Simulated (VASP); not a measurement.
# Be4Ni (P6/mmm) in VASP: settings compared

The runs below take Be4Ni through relaxation of cell and atoms, relaxation of the atoms, with PBE, RPBE.

Everything below comes from runs of VASP 6.6.1. Logs are shortened: lines on timing, memory, paths and dates and some standing lists are left out, and cuts for length are marked.

### 1 The structure

Symmetry: P6/mmm, No. 191, hexagonal system. Conventional cell: a = 3.542 Å, b = 3.542 Å, c = 3.729 Å, α = 90.00°, β = 90.00°, γ = 120.00°. Around Be (site symmetry mmm) lie 4 Be at 1.77 Å and 2 Ni at 1.77 Å. Be (site symmetry 6/mmm) has 2 Ni at 1.86 Å as nearest neighbours. Around Ni (site symmetry 6/mmm) lie 8 Be at 1.77 to 1.86 Å.

The cell was built by a generator and needn't be a form met in nature.

### 2 Relaxation of cell and atoms, PBE, collinear spin, ferromagnetic start

Input file INCAR:

```
SYSTEM = Be4Ni
PREC     = Accurate       ! precision mode
ENCUT    = 600            ! plane-wave cutoff, eV
EDIFF    = 1E-6           ! SCF threshold, eV
ISMEAR   = 1              ! smearing method
SIGMA    = 0.2            ! smearing width, eV
LREAL    = .False.        ! projectors in reciprocal space
LASPH    = .True.         ! aspherical terms in the spheres
NELM     = 150            ! most SCF steps
ALGO     = Normal         ! electronic algorithm
ISIF     = 3              ! what is computed and relaxed
LWAVE    = .False.        ! write WAVECAR
LCHARG   = .False.        ! write CHGCAR
ISPIN    = 2              ! spin polarisation
MAGMOM   = 0 0 0 0 1      ! initial moments
LORBIT   = 11             ! projections on sites
LMAXMIX  = 4              ! l up to which the mixer works
GGA      = PE             ! functional
IBRION   = 2              ! ionic algorithm
NSW      = 60             ! ionic steps
EDIFFG   = -0.02          ! ionic threshold
```

Input file KPOINTS:

```
regular mesh
0
Gamma
  9 9 7
  0 0 0
```

Input file POSCAR:

```
Be4Ni
1.0
    3.5422415200      0.0000000000      0.0000000000
   -1.7711207600      3.0676711400      0.0000000000
    0.0000000000      0.0000000000      3.7286888500
Be Ni
4 1
Direct
    0.5000000000      0.0000000000      0.5000000000
    0.0000000000      0.5000000000      0.5000000000
    0.5000000000      0.5000000000      0.5000000000
    0.0000000000      0.0000000000      0.0000000000
    0.0000000000      0.0000000000      0.5000000000
```

Potentials or basis: VASP PAW PBE potentials, release 64 (Be, Ni).

The run is started by

```sh
> cat potpaw_PBE.64/Be/POTCAR potpaw_PBE.64/Ni/POTCAR > POTCAR
> mpirun -np 1 vasp_std > vasp.out
```

OUTCAR:

```text
SYSTEM = Be4Ni
   PREC = Accurate
   ENCUT = 600
   EDIFF = 1E-6
   ISMEAR = 1
   LREAL = .False.
   LASPH = .True.
   NELM = 150
   ISIF = 3
   ISPIN = 2
   LORBIT = 11
   GGA = PE
   IBRION = 2
   NSW = 60
   EDIFFG = -0.02

 ion  position               nearest neighbor table
   1  0.500  0.000  0.500-   2 1.77   3 1.77   3 1.77   2 1.77   5 1.77   5 1.77
   2  0.000  0.500  0.500-   1 1.77   5 1.77   5 1.77   1 1.77   3 1.77   3 1.77
   3  0.500  0.500  0.500-   1 1.77   5 1.77   1 1.77   5 1.77   2 1.77   2 1.77
   4  0.000  0.000  0.000-   5 1.86   5 1.86
   5  0.000  0.000  0.500-   2 1.77   3 1.77   2 1.77   3 1.77   1 1.77   1 1.77   4 1.86   4 1.86

  LATTYP: Found a hexagonal cell.
 ALAT       =     3.5422415200
 C/A-ratio  =     1.0526354087

  Lattice vectors:

 A1 = (   3.5422415200,   0.0000000000,   0.0000000000)
 A2 = (  -1.7711207600,   3.0676711400,   0.0000000000)
 A3 = (   0.0000000000,   0.0000000000,   3.7286888500)

Analysis of symmetry for initial positions (statically):
=====================================================================
 Subroutine PRICEL returns:
 Original cell was already a primitive cell.

 Routine SETGRP: Setting up the symmetry group for a
 hexagonal supercell.

 Subroutine GETGRP returns: Found 24 space group operations
 (whereof 24 operations were pure point group operations)
 out of a pool of 24 trial point group operations.

The static configuration has the point symmetry D_6h.

Analysis of symmetry for dynamics (positions and initial velocities):
=====================================================================
 Subroutine PRICEL returns:
 Original cell was already a primitive cell.

 Routine SETGRP: Setting up the symmetry group for a
 hexagonal supercell.

 Subroutine GETGRP returns: Found 24 space group operations
 (whereof 24 operations were pure point group operations)
 out of a pool of 24 trial point group operations.

The dynamic configuration has the point symmetry D_6h.

Analysis of structural, dynamic, and magnetic symmetry:
=====================================================================
 Subroutine PRICEL returns:
 Original cell was already a primitive cell.

 Routine SETGRP: Setting up the symmetry group for a
 hexagonal supercell.

 Subroutine GETGRP returns: Found 24 space group operations
 (whereof 24 operations were pure point group operations)
 out of a pool of 24 trial point group operations.

The overall configuration has the point symmetry D_6h.

 Subroutine INISYM returns: Found 24 space group operations
 (whereof 24 operations are pure point group operations),
 and found     1 'primitive' translations

----------------------------------------------------------------------------------------

                                     Primitive cell

  volume of cell :      40.5175

  direct lattice vectors                    reciprocal lattice vectors
     3.542241520  0.000000000  0.000000000     0.282307119  0.162990092  0.000000000
    -1.771120760  3.067671140  0.000000000     0.000000000  0.325980183  0.000000000
     0.000000000  0.000000000  3.728688850     0.000000000  0.000000000  0.268190788

  length of vectors
     3.542241520  3.542241518  3.728688850     0.325980183  0.325980183  0.268190788

  position of ions in fractional coordinates (direct lattice)
     0.500000000  0.000000000  0.500000000
     0.000000000  0.500000000  0.500000000
     0.500000000  0.500000000  0.500000000
     0.000000000  0.000000000  0.000000000
     0.000000000  0.000000000  0.500000000

  ion indices of the primitive-cell ions
   primitive index   ion index
                 1           1
                 2           2
                 3           3
                 4           4
                 5           5

----------------------------------------------------------------------------------------

 KPOINTS: regular mesh

Automatic generation of k-mesh.
 Grid dimensions read from file:
 generate k-points for:    9    9    7

 Generating k-lattice:

  Cartesian coordinates                     Fractional coordinates (reciprocal lattice)
     0.031367458  0.018110010  0.000000000     0.111111111  0.000000000  0.000000000
     0.000000000  0.036220020  0.000000000     0.000000000  0.111111111  0.000000000
     0.000000000  0.000000000  0.038312970     0.000000000  0.000000000  0.142857143

  Length of vectors
     0.036220020  0.036220020  0.038312970

  Shift w.r.t. Gamma in fractional coordinates (k-lattice)
     0.000000000  0.000000000  0.000000000

 Subroutine IBZKPT returns following result:
 ===========================================

 Found     48 irreducible k-points:

 Following reciprocal coordinates:
            Coordinates               Weight
  0.000000  0.000000  0.000000      1.000000
  0.111111  0.000000  0.000000      6.000000
  0.222222  0.000000  0.000000      6.000000
  0.333333  0.000000  0.000000      6.000000
  0.444444  0.000000  0.000000      6.000000
  0.111111  0.111111  0.000000      6.000000
[... 16 lines left out ...]
  0.333333  0.222222  0.142857     24.000000
  0.333333  0.333333  0.142857      4.000000
 [... further k-points ...]
   k-points           NKPTS =     48   k-points in BZ     NKDIM =     48   number of bands    NBANDS=     14
   number of dos      NEDOS =    301   number of ions     NIONS =      5
   total plane-waves  NPLWV =  23520
   dimension x,y,z NGX =    28 NGY =   28 NGZ =   30
   dimension x,y,z NGXF=    56 NGYF=   56 NGZF=   60
   ions per type =               4   1
   NGX,Y,Z   is equivalent  to a cutoff of  13.14, 13.14, 13.38 a.u.
   NGXF,Y,Z  is equivalent  to a cutoff of  26.28, 26.28, 26.75 a.u.
 SYSTEM =  Be4Ni
   PREC   = accura    normal or accurate (medium, high low for compatibility)
   ISTART =      0    job   : 0-new  1-cont  2-samecut
   ICHARG =      2    charge: 1-file 2-atom 10-const
   ISPIN  =      2    spin polarized calculation?
   LNONCOLLINEAR =      F non collinear calculations
   LSORBIT =      F    spin-orbit coupling
   LASPH  =      T    aspherical Exc in radial PAW
   ENCUT  =  600.0 eV  44.10 Ry    6.64 a.u.   7.07  7.07  7.45*2*pi/ulx,y,z
   NELM   =    150;   NELMIN=  2; NELMDL= -5     # of ELM steps
   EDIFF  = 0.1E-05   stopping-criterion for ELM
   LREAL  =      F    real-space projection
   EDIFFG = -.2E-01   stopping-criterion for IOM
   NSW    =     60    number of steps for IOM
   IBRION =      2    ionic relax: 0-MD 1-quasi-New 2-CG
   NFREE  =      1    steps in history (QN), initial steepest desc. (CG)
   ISIF   =      3    stress and relaxation
   ISYM   =      2    0-nonsym 1-usesym 2-fastsym
   POTIM  = 0.5000    time-step for ionic-motion
   TEBEG  =    0.0;   TEEND  =   0.0 temperature during run
   PSTRESS=    0.0 pullay stress
   NELECT =      18.0000    total number of electrons
   NUPDOWN=      -1.0000    fix difference up-down
   EMIN   =  10.00;   EMAX   =-10.00  energy-range for DOS
   EFERMI =   0.00;   METHOD = LEGACY
   ISMEAR =     1;   SIGMA  =   0.20  broadening in eV -4-tet -1-fermi 0-gaus
   EFERMI_NEDOS =   21; number of points for ismear=-14 and -15
   IALGO  =     38    algorithm
   IMIX   =      4    mixing-type and parameters
     AMIX     =   0.40;   BMIX     =  1.00
     AMIX_MAG =   1.60;   BMIX_MAG =  1.00
  volume/ion in A,a.u.               =       8.10        54.69
  Fermi-wavevector in a.u.,A,eV,Ry     =   1.249160  2.360570 21.230530  1.560400
  Thomas-Fermi vector in A             =   2.383213
   LORBIT       =     11    0 simple, 1 ext, 2 COOP (PROOUT), +10 PAW based schemes
   GGA     = PE    functional components
   LHFCALC =     F    Hartree Fock is set to
   AEXX    =    0.0000 exact exchange contribution
   IVDW    =     0    specifies the selected vdW correction
   LEPSILON=     F    determine dielectric tensor
   LRPA    =     F    only Hartree local field effects (RPA)
 conjugate gradient relaxation of ions
 spin polarized calculation
 Methfessel and Paxton  Order N= 1 SIGMA  =   0.20
  energy-cutoff  :      600.00
  volume of cell :       40.52
 maximum number of plane-waves:      1383
   NGX = 15   NGY = 15   NGZ = 15

--------------------------------------- Ionic step        1  -------------------------------------------

 number of electron      17.9999985 magnetization       0.0001226

 number of electron      17.9999985 magnetization      -0.0001331

 Free energy of the ion-electron system (eV)
  ---------------------------------------------------
  ext. energy  EPLUGINS =         0.00000000
  ---------------------------------------------------
  free energy    TOTEN  =       -12.37320159 eV

  energy without entropy =      -12.37027877  energy(sigma->0) =      -12.37222731

 E-fermi :   6.9831     XC(G=0): -10.9514

 val. band max:        6.9725570048   @ k =   0.3333   0.0000   0.2857
 cond. band min:       6.9886249271   @ k =   0.4444   0.0000   0.2857
 fundamental gap:      0.0160679223
 Fermi energy:         6.9831007211

 spin component 1

 k-point     1 :       0.0000    0.0000    0.0000
  band No.  band energies     occupation
      1      -2.8268      1.00000
      2       2.3322      1.00000
      3       2.4991      1.00000
      4       2.4991      1.00000
      5       3.3127      1.00000
      6       3.3127      1.00000
      7       3.8158      1.00000
      8       4.4918      1.00000
      9       6.3424      1.00003
     10       6.3424      1.00003
     11      11.2624      0.00000
     12      15.5914      0.00000
     13      15.5914      0.00000
     14      15.8637      0.00000
[... 841 lines left out ...]
--------------------------------------- Ionic step        2  -------------------------------------------

 number of electron      18.0000024 magnetization       0.0000015

 number of electron      18.0000024 magnetization      -0.0000041

 E-fermi :   2.1706     XC(G=0):  -8.6405

 val. band max:        2.1564686861   @ k =   0.1111   0.0000   0.4286
 cond. band min:       2.1851545874   @ k =   0.3333   0.0000   0.4286
 fundamental gap:      0.0286859013
 Fermi energy:         2.1705948835

 spin component 1

 k-point     1 :       0.0000    0.0000    0.0000
  band No.  band energies     occupation
      1      -4.8881      1.00000
      2      -0.7969      1.00000
      3       0.0630      1.00000
      4       0.0630      1.00000
      5       0.3155      1.00000
      6       0.3155      1.00000
      7       1.0536      1.00000
      8       1.2191      1.00000
      9       1.2191      1.00000
     10       2.0886      0.81673
     11       4.5034     -0.00000
     12       5.7951     -0.00000
     13       5.7951     -0.00000
     14       6.9776      0.00000
[... 1005 lines left out ...]
--------------------------------------- Ionic step        7  -------------------------------------------

 number of electron      17.9999971 magnetization      -0.0000043

 number of electron      17.9999971 magnetization       0.0000020

 Free energy of the ion-electron system (eV)
  ---------------------------------------------------
  ext. energy  EPLUGINS =         0.00000000
  ---------------------------------------------------
  free energy    TOTEN  =       -18.71077326 eV

  energy without entropy =      -18.70847801  energy(sigma->0) =      -18.71000818

 E-fermi :   3.2018     XC(G=0):  -9.2466

 val. band max:        3.1761515583   @ k =   0.2222   0.0000   0.4286
 cond. band min:       3.2184122647   @ k =   0.2222   0.1111   0.0000
 fundamental gap:      0.0422607064
 Fermi energy:         3.2018440877

 spin component 1

 k-point     1 :       0.0000    0.0000    0.0000
  band No.  band energies     occupation
      1      -4.5832      1.00000
      2       0.0013      1.00000
      3       0.5467      1.00000
      4       0.5467      1.00000
      5       1.0199      1.00000
      6       1.0199      1.00000
      7       1.8693      1.00000
      8       2.1823      1.00000
      9       2.4347      1.00000
     10       2.4347      1.00000
     11       6.5403     -0.00000
     12       8.2570      0.00000
     13       8.6532      0.00000
     14       8.6532      0.00000
[... 835 lines left out ...]
  FREE ENERGIE OF THE ION-ELECTRON SYSTEM (eV)
  ---------------------------------------------------
  free  energy   TOTEN  =       -18.7107732599 eV

  energy  without entropy=      -18.7084780114  energy(sigma->0) =      -18.71000818

 reached required accuracy - stopping structural energy minimisation

 total charge

# of ion       s       p       d       tot
------------------------------------------
    1        0.468   0.625   0.000   1.093
    2        0.468   0.625   0.000   1.093
    3        0.468   0.625   0.000   1.093
    4        0.454   0.444   0.000   0.898
    5        0.632   0.751   8.356   9.739
--------------------------------------------------
tot          2.490   3.069   8.356  13.915

 magnetization (x)

# of ion       s       p       d       tot
------------------------------------------
    1        0.000  -0.000   0.000  -0.000
    2        0.000  -0.000   0.000  -0.000
    3        0.000  -0.000   0.000  -0.000
    4       -0.000   0.000   0.000   0.000
    5        0.000  -0.000  -0.000  -0.000
--------------------------------------------------
tot         -0.000  -0.000  -0.000  -0.000
```

Wall time 2.9 min (1 thread of Intel Xeon 6975P-C (Granite Rapids), shared host); peak memory 0.21 GiB.

Results:

```yaml
Free_energy: -18.7108 eV
Relaxed_volume: 12.95 Å³/atom
Relaxed_cell: a = 4.300 Å, b = 4.300 Å, c = 4.043 Å, α = 90.00°, β = 90.00°, γ = 120.00°
Space_group_after_relaxing_to_0.05_Å: P6/mmm (No. 191)
Energy_gained_by_relaxing: 1267.5 meV/atom
Ionic_steps: 7
Pressure_after_relaxing: 0.1 GPa
Band_gap_on_the_k_mesh: none (metal or under the smearing width)
Net_moment: 0.00 μB per cell
Valence_electrons_inside_the_program's_atomic_spheres: Be 1.09, 0.90; Ni 9.74
```

Stress tensor (GPa, compression positive):
```
 0.22  0.00  0.00
 0.00  0.22  0.00
 0.00  0.00 -0.16
```

The path:
```csv
step,energy change (eV),largest force (eV/Å),pressure (GPa),volume (Å³)
1,0.0000,0.0000,104.66,40.52
2,-5.3332,0.0000,-11.78,78.90
3,-6.2930,0.0000,3.06,62.26
4,-6.2969,0.0000,0.93,63.48
5,-6.2974,0.0000,1.85,62.96
6,-6.3338,0.0000,0.63,64.15
7,-6.3376,0.0000,0.10,64.76
```

Final structure:
```
CELL_PARAMETERS angstrom
4.30031 0.00000 0.00000
-2.15015 3.72418 0.00000
0.00000 0.00000 4.04344
ATOMIC_POSITIONS crystal
Be 0.50000 0.00000 0.50000
Be 0.00000 0.50000 0.50000
Be 0.50000 0.50000 0.50000
Be 0.00000 0.00000 0.00000
Ni 0.00000 0.00000 0.50000
```

Levels at points of the mesh, in eV from the Fermi level:
Spin up:
```csv
k point,band 5,band 6,band 7,band 8,band 9,band 10,band 11,band 12,band 13,band 14
"(0.00, 0.00, 0.00)",-2.18,-2.18,-1.33,-1.02,-0.77,-0.77,3.34,5.06,5.45,5.45
```
Spin down:
```csv
k point,band 6,band 7,band 8,band 9,band 10,band 11,band 12,band 13
"(0.00, 0.00, 0.00)",-2.18,-1.33,-1.02,-0.77,-0.77,3.34,5.06,5.45
```

Caveat: the volume moved by over 15 % at a fixed basis, so the end points are rough.

### 3 Relaxation of the atoms, RPBE, collinear spin, ferromagnetic start

Input file INCAR:

```
SYSTEM = Be4Ni
ALGO = Normal
EDIFF = 1E-6
EDIFFG = -0.005
ENCUT = 520
GGA = RP
IBRION = 2
ISIF = 2
ISMEAR = 1
ISPIN = 2
LASPH = .TRUE.
LCHARG = .FALSE.
LMAXMIX = 4
LORBIT = 11
LREAL = .FALSE.
LWAVE = .FALSE.
MAGMOM = 0 0 0 0 1
NELM = 150
NSW = 60
PREC = Accurate
SIGMA = 0.2
```

Input file KPOINTS:

```
k-points
0
G
  9 9 7
  0 0 0
```

POSCAR is that of step 2.

Potentials or basis: VASP PAW PBE potentials, release 64 (Be, Ni).

The run is started by

```sh
> cat potpaw_PBE.64/Be/POTCAR potpaw_PBE.64/Ni/POTCAR > POTCAR
> mpirun -np 1 vasp_std > vasp.out
```

It took 25 s on 1 thread of Intel Xeon 6975P-C (Granite Rapids), shared host; peak memory 0.19 GiB.

It converged, with:

| Item | Value |
| --- | --- |
| Free energy | -10.4280 eV |
| Pressure after relaxing | 108.8 GPa |
| Band gap on the k mesh | none (metal or under the smearing width) |
| Net moment | 0.00 μB per cell |
| Valence electrons inside the program's atomic spheres | Be 1.90, 1.15; Ni 10.92 |

Stress tensor (GPa, compression positive):
```
145.90   0.00   0.00
  0.00 145.90   0.00
  0.00   0.00  34.61
```

Final structure:
```yaml
crystal:
  lattice:
    - [3.54224, 0.00000, 0.00000]
    - [-1.77112, 3.06767, 0.00000]
    - [0.00000, 0.00000, 3.72869]
  atoms:
    - { symbol: Be, position: [0.50000, 0.00000, 0.50000] }
    - { symbol: Be, position: [0.00000, 0.50000, 0.50000] }
    - { symbol: Be, position: [0.50000, 0.50000, 0.50000] }
    - { symbol: Be, position: [0.00000, 0.00000, 0.00000] }
    - { symbol: Ni, position: [0.00000, 0.00000, 0.50000] }
```

Levels at points of the mesh, in eV from the Fermi level:
Spin up:
```
           k point  band 7  band 8  band 9  band 10  band 11  band 12
(0.00, 0.00, 0.00)   -3.18   -2.48   -0.63    -0.63     4.27     8.69
```
Spin down:
```
           k point  band 7  band 8  band 9  band 10  band 11  band 12
(0.00, 0.00, 0.00)   -3.18   -2.48   -0.63    -0.63     4.27     8.69
```

Caveat: the relaxation stopped at its first step, so nothing moved; the pressure on the cell as given is tens of GPa; the PAW data sets were made with another functional, which shifts forces and pressure a little.
